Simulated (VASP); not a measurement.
Here is a VASP 6.6.1 calculation.

The input INCAR:

```
SYSTEM = Na2Sb
PREC = Accurate
ENCUT = 520
EDIFF = 1E-7
ISMEAR = -1
SIGMA = 0.05
LREAL = .FALSE.
LASPH = .TRUE.
NELM = 60
ALGO = Normal
ISIF = 2
LWAVE = .FALSE.
LCHARG = .TRUE.
GGA = PE
LELF = .TRUE.
LVHAR = .TRUE.
NBANDS = 16
```

KPOINTS

```
regular mesh
0
G
  8 8 6
  0 0 0
```

File POSCAR:

```
Na2Sb
1.0
    3.2864363100      0.0000000000      0.0000000000
    0.0000000000      3.2864363100      0.0000000000
    0.0000000000      0.0000000000      4.6420225200
Na Sb
2 1
Direct
    0.5000000000      0.0000000000      0.5000000000
    0.0000000000      0.5000000000      0.5000000000
    0.0000000000      0.0000000000      0.0000000000
```

Potentials or basis: VASP PAW PBE potentials, release 64 (Na_pv, Sb).

The run is started by

```bash
$ cat potpaw_PBE.64/Na_pv/POTCAR potpaw_PBE.64/Sb/POTCAR > POTCAR
$ mpirun -np 1 vasp_std > vasp.out
```

**Question.** Predict the band gap on the k mesh.

**Answer.** None (metal or under the smearing width).

**Question.** Predict the pressure.

**Answer.** 35.8 GPa.

Stress tensor (GPa, compression positive):
```
39.42  0.00  0.00
 0.00 39.42  0.00
 0.00  0.00 28.61
```

Caveat: the pressure on the cell as given is tens of GPa. The run has no spin-orbit coupling, so splittings on Sb are missing.

Run time: the PBE single point behind this (3 atoms in its input) needed 18 s of wall time on one MPI rank of Intel Xeon Platinum 8488C (Sapphire Rapids). The host was shared, so the time is rough.
